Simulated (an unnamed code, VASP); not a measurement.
Given: the input of a run of the unnamed code on GaF.

The input input.yaml:

```yaml
crystal:
  lattice:
    - [3.16592, 0.0, 0.0]
    - [0.0, 3.16592, 0.0]
    - [0.0, 0.0, 3.16592]
  atoms:
    - { symbol: Ga, position: [0.0, 0.0, 0.0] }
    - { symbol: F, position: [0.5, 0.5, 0.5] }
hamiltonian:
  xc: pbe
  pseudopotentials: { kind: paw }
kpoints:
  mp_grid: { grid: [8, 8, 8] }
  band_path:
    path:
      - [[0.0, 0.0, 0.0], [0.0, 0.5, 0.0], [0.5, 0.5, 0.0], [0.0, 0.0, 0.0], [0.5, 0.5, 0.5], [0.0, 0.5, 0.0]]
      - [[0.5, 0.5, 0.0], [0.5, 0.5, 0.5]]
    npoints: 14
scf:
  occupations: { method: fermi_dirac, width: 0.05 }
  n_extra_bands: 6
output:
  forces: true
  stress: true
  eigenvalues: true
  fatbands: true
```

Potentials or basis: unnamed-code PAW.

Command:

```console
$ dft run input.yaml --threads 2 --pin off --max-ram 5632MiB --backend cpu --events-out ev --progress --plain --runs-dir out
```

Question: Set up the same calculation for VASP 6.6.1. Potentials there: VASP PAW PBE potentials, release 64 (Ga, F).

Answer: As run (the cutoff follows the program's own potentials):

Contents of INCAR:

```
PREC = Accurate
ENCUT = 500
EDIFF = 1E-7
ISMEAR = -1
SIGMA = 0.05
LREAL = False
LASPH = True
NELM = 60
ALGO = Fast
ISIF = 2
LWAVE = False
LCHARG = False
GGA = PE
```

KPOINTS

```
Automatic mesh
0
Gamma
  8 8 8
```

Contents of POSCAR:

```
GaF
1.0
    3.1659200000      0.0000000000      0.0000000000
    0.0000000000      3.1659200000      0.0000000000
    0.0000000000      0.0000000000      3.1659200000
Ga F
1 1
Direct
    0.0000000000      0.0000000000      0.0000000000
    0.5000000000      0.5000000000      0.5000000000
```

Contents of KPOINTS_OPT:

```
path GXMGRX,MR
10
line-mode
reciprocal
 0.0000000000  0.0000000000  0.0000000000  G
 0.0000000000  0.5000000000  0.0000000000  X

 0.0000000000  0.5000000000  0.0000000000  X
 0.5000000000  0.5000000000  0.0000000000  M

 0.5000000000  0.5000000000  0.0000000000  M
 0.0000000000  0.0000000000  0.0000000000  G

 0.0000000000  0.0000000000  0.0000000000  G
 0.5000000000  0.5000000000  0.5000000000  R

 0.5000000000  0.5000000000  0.5000000000  R
 0.0000000000  0.5000000000  0.0000000000  X

 0.5000000000  0.5000000000  0.0000000000  M
 0.5000000000  0.5000000000  0.5000000000  R
```

Potentials or basis: VASP PAW PBE potentials, release 64 (Ga, F).

The run is started by

```sh
$ cat potpaw_PBE.64/Ga/POTCAR potpaw_PBE.64/F/POTCAR > POTCAR
$ mpirun -np 1 vasp_std > vasp.out
```

Both were run:

|  | VASP | unnamed code | unnamed code less VASP |
| --- | --- | --- | --- |
| gap on the k mesh at the Fermi level (eV) | 0.35 | 0.34 | -0.007 |
| least direct gap on the mesh (eV) | 1.12 | 1.13 | +0.006 |
| gap along the band path (eV) | 0.35 | 0.34 | -0.007 |
| pressure (GPa) | -1.1 | 0.0 | +1.14 |

The functional is the same, so the differences come from potentials, cutoffs and numerics. The two sets of potentials don't hold the same shells in valence.

Caveats: the pressure holds a Pulay correction of +0.4 GPa for the finite cutoff (unnamed code).

How long it took:

|  | unnamed code | VASP |
| --- | --- | --- |
| wall time | 1.2 s | not given |
| run on | 2 threads | 1 core |
| processor | Arm Neoverse V2 | Intel Xeon 6975P-C (Granite Rapids) |
| launch command | `dft run input.yaml --threads 2 --pin off --max-ram 5632MiB --backend cpu --events-out ev --progress --plain --runs-dir out` | `mpirun -np 1 vasp_std > vasp.out` |

Each run was timed once on a host shared with other jobs, which can slow it. A time includes anything else that the run computed. The unnamed code was a development build. These times show the scale of the cost.
